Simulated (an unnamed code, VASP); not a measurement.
# Cross-check of TeWSe between VASP and the unnamed code, part 3 of 3

Aim: how closely do two programs agree when they are given the same cell, functional and k mesh? The cell is taken from a series of runs on this material, whose earlier steps may have relaxed, scaled, displaced or heated it; both programs get it as it stands.

VASP 6.6.1 and the unnamed code.

So far: The structure; the unnamed code: zone-centre phonons, PBEsol, pair 1; VASP: zone-centre phonons, PBEsol, pair 1; Comparison.

## Step 5: VASP: zone-centre phonons, PBEsol, pair 2

Level of this step: PBEsol, no spin polarisation; plane waves and PAW (W, Se, Te) (VASP).

Second derivatives magnify differences that forces hide, and they need a tight electronic threshold.

INCAR reads:

```
SYSTEM = TeWSe
PREC = Accurate
ENCUT = 600
EDIFF = 1E-08
NELM = 120
ISMEAR = 0
SIGMA = 0.01
LREAL = .FALSE.
ALGO = Normal
GGA = PS
NBANDS = 15
LASPH = .TRUE.
LORBIT = 11
LWAVE = .FALSE.
LCHARG = .FALSE.
ISIF = 2
IBRION = 8
GGA_COMPAT = .FALSE.
EFERMI = MIDGAP
NELMDL = -8
KPAR = 2
```

POSCAR reads:

```
TeWSe
1.0
    3.5165832397      0.0000000000      0.0000000000
   -1.7582916198      2.9283177116      0.0000000000
    0.0000000000      0.0000000000     30.4000000000
W Se Te
1 1 1
Direct
    0.3312740862      0.6625481723      0.3305542374
    0.6677312453      0.3354624905      0.3829659444
    0.6676613352      0.3353226703      0.2700324498
```

KPOINTS reads:

```
Automatic mesh
0
Gamma
9 9 1
0 0 0
```

Potentials, in the order of the species: W, Se and Te (PBE family, release 64).

Launch:

```bash
mpirun -np 2 vasp_std
```

Numbers of over 12 decimals in the logs are rounded to 6 here.

What it wrote:

```text
[banner, memory and clock lines left out]
running    2 mpi-ranks, on    1 nodes
[...]
[... a notice as in an earlier step ...]

 LDA part: xc-table for (Slater+PW92), standard interpolation
 POSCAR, INCAR and KPOINTS ok, starting setup
[...]
entering main loop
       N       E                     dE             d eps       ncg     rms          rms(c)
DAV:   1     0.130641685250E+03    0.13064E+03   -0.56331E+03   750   0.913E+02
DAV:   2    -0.693981432116E+01   -0.13758E+03   -0.12893E+03  1304   0.152E+02
DAV:   3    -0.226211348077E+02   -0.15681E+02   -0.15447E+02  1072   0.638E+01
DAV:   4    -0.230035850941E+02   -0.38245E+00   -0.38019E+00   968   0.128E+01
[...]
DAV:  30    -0.220584111183E+02   -0.81509E-07   -0.13517E-10   648   0.958E-05    0.461E-05
DAV:  31    -0.220584111386E+02   -0.20322E-07    0.54119E-10   753   0.460E-05    0.385E-05
DAV:  32    -0.220584111439E+02   -0.52466E-08    0.70979E-10   676   0.224E-05
   1 F= -.22058411E+02 E0= -.22058411E+02  d E =0.000000E+00
[...]
RMM:  10    -0.359233917829E-01    0.10943E-06   -0.19167E-09  1389   0.282E-05    0.155E-05
RMM:  11    -0.359233530218E-01    0.38761E-07    0.12370E-09  1321   0.104E-05    0.526E-06
RMM:  12    -0.359233453254E-01    0.76964E-08   -0.11752E-09  1287   0.402E-06    0.175E-06
 first order change of Fermi-energy   0.12527E-02
 force on displaced ion       3 direction 2 :  -0.000  -7.384   0.425
 Linear response progress:
  Degree of freedom:   9/  9
       N       E                     dE             d eps       ncg     rms          rms(c)
RMM:   1    -0.892958898155E-01   -0.89296E-01    0.49304E-02  1807   0.110E+00
RMM:   2    -0.883117916260E-01    0.98410E-03   -0.23374E-03  1214   0.298E-01    0.212E-01
RMM:   3    -0.881225541228E-01    0.18924E-03   -0.50335E-04  1224   0.127E-01    0.183E-01
RMM:   4    -0.880961355499E-01    0.26419E-04   -0.18628E-04  1271   0.600E-02    0.823E-02
[...]
RMM:  14    -0.881157073697E-01   -0.62682E-09   -0.13923E-07  1481   0.163E-04    0.338E-05
RMM:  15    -0.881157467486E-01   -0.39379E-07    0.75106E-09  1468   0.836E-05    0.172E-05
RMM:  16    -0.881157483186E-01   -0.15700E-08    0.23839E-08  1471   0.652E-05    0.850E-06
 first order change of Fermi-energy  -0.11635E+01
 force on displaced ion       3 direction 3 :   0.000   0.424 -13.939
 Linear response finished
```

OUTCAR, selected parts (step 5):

```text
  Total       -2.5674510     -0.6364762     -0.1325094     -0.0000000      0.0017983      0.0000000
  in kB      -13.1401421     -3.2574675     -0.6781796     -0.0000000      0.0092038      0.0000000
  external PRESSURE =      -5.6919297 kB  Pullay stress =       0.0000000 kB

 POSITION                                       TOTAL-FORCE (eV/Angst)
 -----------------------------------------------------------------------------------
      0.00000      1.94015     10.04885         0.000000      0.001677     -0.011426
      1.75829      0.98234     11.64216        -0.000000     -0.000331     -0.030847
      1.75829      0.98193      8.20899        -0.000000     -0.001346      0.042273
 -----------------------------------------------------------------------------------
    total drift:                               -0.000000      0.000270     -0.000106

[... 2 further parts left out ...]
```

## Step 6: unnamed code: zone-centre phonons, PBEsol, pair 2

The same cell, functional and mesh now go to the unnamed code, which takes its cutoff from its data sets.

The cell is taken from a series of runs on this material, whose earlier steps may have relaxed, scaled, displaced or heated it; both programs get it as it stands.

input.yaml reads:

```yaml
crystal:
  lattice:
    - [3.5165832397, 0.0, 0.0]
    - [-1.7582916198, 2.9283177116, 0.0]
    - [0.0, 0.0, 30.4]
  atoms:
    - { symbol: W, position: [0.3312740862, 0.6625481723, 0.3305542374] }
    - { symbol: Se, position: [0.6677312453, 0.3354624905, 0.3829659444] }
    - { symbol: Te, position: [0.6676613352, 0.3353226703, 0.2700324498] }
  periodic: [true, true, false]
kpoints:
  mp_grid: { grid: [9, 9, 1] }
hamiltonian:
  xc: pbesol
  pseudopotentials: { kind: paw, paw: { folder: soft_1 }, xc_functional: pbe }
scf:
  occupations: { method: fixed }
output:
  eigenvalues: true
phonons:
  method: dfpt
```

Launch:

```bash
dft run input.yaml --threads 4 --pin off --max-ram 16384MiB --backend cpu --events-out ev --progress --plain --runs-dir out
```

What it wrote:

```text
zone centre: on kpoints.mp_grid the ground state, and the responses unless they are solved on pairs of k-points, stand on 25 of the mesh's 81 k-points, reduced under 2 symmetry operations, with k and −k counted as one. Each operation leaves every solved displacement unchanged or reverses it
[...]
Crystal: 3 atoms, lattice volume = 313.049 Å³
[...]
k-point 24: bands = [... 19 lower, -8.1488, -7.7388, -6.5502, -5.4347, -3.3345, -3.0886, -2.2150, -0.9813, ... 1 higher]
  ° read free of the cell's end (the report's vacuum.weakly_bound_levels)
[...]
ASR residual: 1.500e-4 → 0.000e0 eV/Å²; symmetrization residual: 8.484e-5 eV/Å²
  ASR residual per site (eV/Å²): 1.18e-4 9.40e-5 1.50e-4
  Γ frequencies (cm⁻¹): 0.00 0.00 0.00 138.13 139.75 201.83 219.29 225.11 277.43
[...]
[key lines of the parts left out:]
SCF converged after 14 iterations
Free energy (F): -22584.226941 eV
Fermi energy:    -5.058310 eV
```

It took 74 s on 4 threads of Arm Neoverse V1, shared host; peak memory 1.2 GiB.

## Step 7: Side by side

What differs besides the data sets and the points named for the pairs above, as far as they apply: the data sets hold 46 valence electrons in the unnamed code (on its PAW soft_1 files) and 18 in VASP. Total energies have different zeros and are not compared.

Compared:

```tsv
quantity	unnamed code	VASP	difference
optical mode 1 (cm⁻¹)	138.1	138.1	+0.03 %
optical mode 2 (cm⁻¹)	139.8	139.7	+0.07 %
optical mode 3 (cm⁻¹)	201.8	203.0	-0.56 %
optical mode 4 (cm⁻¹)	219.3	219.5	-0.07 %
optical mode 5 (cm⁻¹)	225.1	225.3	-0.07 %
optical mode 6 (cm⁻¹)	277.4	277.9	-0.17 %
```

Modes are paired by rising frequency, not by their patterns, so a pair may set unlike modes beside each other; they are those without the splitting of longitudinal modes. Where the cell holds vacuum, a pressure given here is an average over it and none of the material.

## Step 8: VASP: zone-centre phonons, PBEsol, pair 3

Second derivatives magnify differences that forces hide, and they need a tight electronic threshold.

INCAR is that of step 5.

POSCAR reads:

```
TeWSe
1.0
    3.3813300381      0.0000000000      0.0000000000
   -1.6906650190      3.0454504200      0.0000000000
    0.0000000000      0.0000000000     30.4000000000
W Se Te
1 1 1
Direct
    0.3351690258      0.6703380517      0.3305547632
    0.6657057364      0.3314114728      0.3829672091
    0.6657919044      0.3315838090      0.2700306593
```

KPOINTS is that of step 5.

Launch:

```bash
mpirun -np 2 vasp_std
```

What it wrote:

```text
[... set-up lines as in an earlier step ...]
 entering main loop
       N       E                     dE             d eps       ncg     rms          rms(c)
DAV:   1     0.131218214350E+03    0.13122E+03   -0.57398E+03   750   0.923E+02
DAV:   2    -0.613066552501E+01   -0.13735E+03   -0.12828E+03  1289   0.148E+02
DAV:   3    -0.225869354832E+02   -0.16456E+02   -0.16295E+02  1051   0.644E+01
DAV:   4    -0.230021228464E+02   -0.41519E+00   -0.41229E+00   976   0.132E+01
[...]
DAV:  30    -0.220572084920E+02   -0.93932E-07   -0.22230E-10   655   0.928E-05    0.522E-05
DAV:  31    -0.220572085106E+02   -0.18630E-07    0.57781E-10   746   0.447E-05    0.219E-05
DAV:  32    -0.220572085160E+02   -0.53676E-08    0.71832E-10   669   0.251E-05
   1 F= -.22057209E+02 E0= -.22057209E+02  d E =0.000000E+00
 Linear response reoptimize wavefunctions to high precision
DAV:   1    -0.220572085185E+02   -0.24952E-08    0.74779E-10   711   0.175E-05
DAV:   2    -0.220572085185E+02    0.18190E-10    0.76371E-10   760   0.784E-06
 Linear response DOF=           9
 Linear response progress:
[...]
RMM:  11    -0.370654536495E-01    0.41965E-07   -0.92668E-09  1320   0.121E-05    0.610E-06
RMM:  12    -0.370654434818E-01    0.10168E-07   -0.14260E-08  1312   0.554E-06    0.168E-06
RMM:  13    -0.370654475314E-01   -0.40496E-08   -0.36923E-09  1188   0.453E-06    0.136E-06
 first order change of Fermi-energy  -0.49563E-02
 force on displaced ion       3 direction 2 :  -0.000  -7.162  -0.415
 Linear response progress:
  Degree of freedom:   9/  9
       N       E                     dE             d eps       ncg     rms          rms(c)
RMM:   1    -0.893771501868E-01   -0.89377E-01    0.48707E-02  1805   0.110E+00
RMM:   2    -0.883223655517E-01    0.10548E-02   -0.23717E-03  1213   0.299E-01    0.212E-01
RMM:   3    -0.881320577353E-01    0.19031E-03   -0.50702E-04  1224   0.127E-01    0.183E-01
RMM:   4    -0.881058617243E-01    0.26196E-04   -0.18940E-04  1269   0.598E-02    0.827E-02
[...]
RMM:  17    -0.881255796171E-01   -0.26720E-07   -0.82290E-08  1425   0.345E-05    0.701E-06
RMM:  18    -0.881255977374E-01   -0.18120E-07   -0.84419E-08  1374   0.168E-05    0.495E-06
RMM:  19    -0.881255999288E-01   -0.21914E-08   -0.26187E-08  1251   0.907E-06    0.178E-06
 first order change of Fermi-energy  -0.11649E+01
 force on displaced ion       3 direction 3 :  -0.000  -0.422 -13.938
 Linear response finished
```

Parts of OUTCAR (step 8):

```text
  Total       -0.5411171     -2.6562146     -0.1325605     -0.0000000     -0.0015906     -0.0000000
  in kB       -2.7694219    -13.5944318     -0.6784410     -0.0000000     -0.0081408     -0.0000000
  external PRESSURE =      -5.6807649 kB  Pullay stress =       0.0000000 kB

 POSITION                                       TOTAL-FORCE (eV/Angst)
 -----------------------------------------------------------------------------------
     -0.00000      2.04148     10.04886        -0.000000     -0.001619     -0.011481
      1.69067      1.00930     11.64220         0.000000      0.000358     -0.030832
      1.69067      1.00982      8.20893         0.000000      0.001260      0.042312
 -----------------------------------------------------------------------------------
    total drift:                                0.000000      0.000033      0.000025

[... 1 part as in an earlier step ...]

[... 1 further part left out ...]
```

## Step 9: unnamed code: zone-centre phonons, PBEsol, pair 3

The same cell, functional and mesh now go to the unnamed code, which takes its cutoff from its data sets.

The cell is taken from a series of runs on this material, whose earlier steps may have relaxed, scaled, displaced or heated it; both programs get it as it stands.

input.yaml, the sections that differ from step 6:

```yaml
crystal:
  lattice:
    - [3.3813300381, 0.0, 0.0]
    - [-1.690665019, 3.04545042, 0.0]
    - [0.0, 0.0, 30.4]
  atoms:
    - { symbol: W, position: [0.3351690258, 0.6703380517, 0.3305547632] }
    - { symbol: Se, position: [0.6657057364, 0.3314114728, 0.3829672091] }
    - { symbol: Te, position: [0.6657919045, 0.331583809, 0.2700306593] }
  periodic: [true, true, false]
# kpoints, hamiltonian, scf, output, phonons: as in step 6
```

Launch:

```bash
dft run input.yaml --threads 4 --pin off --max-ram 16384MiB --backend cpu --events-out ev --progress --plain --runs-dir out
```

What it wrote:

```text
[...]
Crystal: 3 atoms, lattice volume = 313.049 Å³
Basis set: ecut = 420 eV, 6099 PW (Γ), exchange–correlation on 48×48×432 points (8 copies of the dense FFT grid, shifted against one another)
Bands: 28, of which v1, the nominal top of the filled ones, is band 23 counted from 1 (22 counted from 0)
Symmetry: 2 space group operations
k-points: 25 of 81 (time reversal used)
[...]
k-point 24: bands = [... 19 lower, -8.2317, -7.5431, -6.4471, -5.6369, -3.4223, -2.5925, -2.3903, -0.8503, ... 1 higher]
  ° read free of the cell's end (the report's vacuum.weakly_bound_levels)
[...]
ASR residual: 8.325e-5 → 0.000e0 eV/Å²; symmetrization residual: 5.921e-5 eV/Å²
  ASR residual per site (eV/Å²): 6.74e-5 1.74e-5 8.32e-5
  Γ frequencies (cm⁻¹): 0.00 0.00 0.00 137.81 140.04 201.69 219.73 224.83 277.37
[...]
[key lines of the parts left out:]
SCF converged after 14 iterations
Free energy (F): -22584.225753 eV
Fermi energy:    -5.057934 eV
```

Run time: 73 s. Hardware: 4 threads of Arm Neoverse V1, shared host; peak memory 1.2 GiB.

## Step 10: Side by side

What differs besides the data sets and the points named for the pairs above, as far as they apply: the data sets hold 46 valence electrons in the unnamed code (on its PAW soft_1 files) and 18 in VASP. Total energies have different zeros and are not compared.

Both answers:

```tsv
quantity	unnamed code	VASP	difference
optical mode 1 (cm⁻¹)	137.8	137.7	+0.06 %
optical mode 2 (cm⁻¹)	140.0	139.9	+0.07 %
optical mode 3 (cm⁻¹)	201.7	202.8	-0.56 %
optical mode 4 (cm⁻¹)	219.7	219.9	-0.07 %
optical mode 5 (cm⁻¹)	224.8	225.0	-0.08 %
optical mode 6 (cm⁻¹)	277.4	277.8	-0.17 %
```

Modes are paired by rising frequency, not by their patterns, so a pair may set unlike modes beside each other; they are those without the splitting of longitudinal modes. Where the cell holds vacuum, a pressure given here is an average over it and none of the material.

## Step 11: What came out

* r.m.s. difference of the optical zone-centre modes, each program's sorted by frequency (zone-centre phonons, PBEsol, pair 1): 0.51 cm⁻¹
* difference in optical mode 3 (zone-centre phonons, PBEsol, pair 1): -0.6 %
* r.m.s. difference of the optical zone-centre modes, each program's sorted by frequency (zone-centre phonons, PBEsol, pair 2): 0.51 cm⁻¹
* difference in optical mode 3 (zone-centre phonons, PBEsol, pair 2): -0.6 %
* r.m.s. difference of the optical zone-centre modes, each program's sorted by frequency (zone-centre phonons, PBEsol, pair 3): 0.52 cm⁻¹
* difference in optical mode 3 (zone-centre phonons, PBEsol, pair 3): -0.6 %

In words: The r.m.s. difference of the optical zone-centre modes, each program's sorted by frequency is 0.51 cm⁻¹ (zone-centre phonons, PBEsol, pair 1). The data sets hold unlike numbers of valence electrons (46 in the unnamed code and 18 in VASP), so part of the differences may come from the potentials. Among the rows given in per cent, the largest difference of the zone-centre phonons, PBEsol, pair 1 pair is in optical mode 3, -0.6 %. Among the rows given in per cent, the largest difference of the zone-centre phonons, PBEsol, pair 2 pair is in optical mode 3, -0.6 %. Among the rows given in per cent, the largest difference of the zone-centre phonons, PBEsol, pair 3 pair is in optical mode 3, -0.6 %. Such differences can come from data sets, numerical settings and the points named under the comparisons, not from the functional's error against experiment.

[Lines on the potential files, build, host, timing and source positions are cut from VASP's logs without a mark.]

[Logs are printed without paths, hosts, clocks, repeated set-up lines and the standing remarks that a program may print on its own settings, such as how far it seeks lower states.]

[Hosts, paths, dates, database ids (printed as entryN), source tags and the programs' standing remarks are cut or masked in the printed files.]

[VASP runs that did not converge can be left out without a line of their own.]
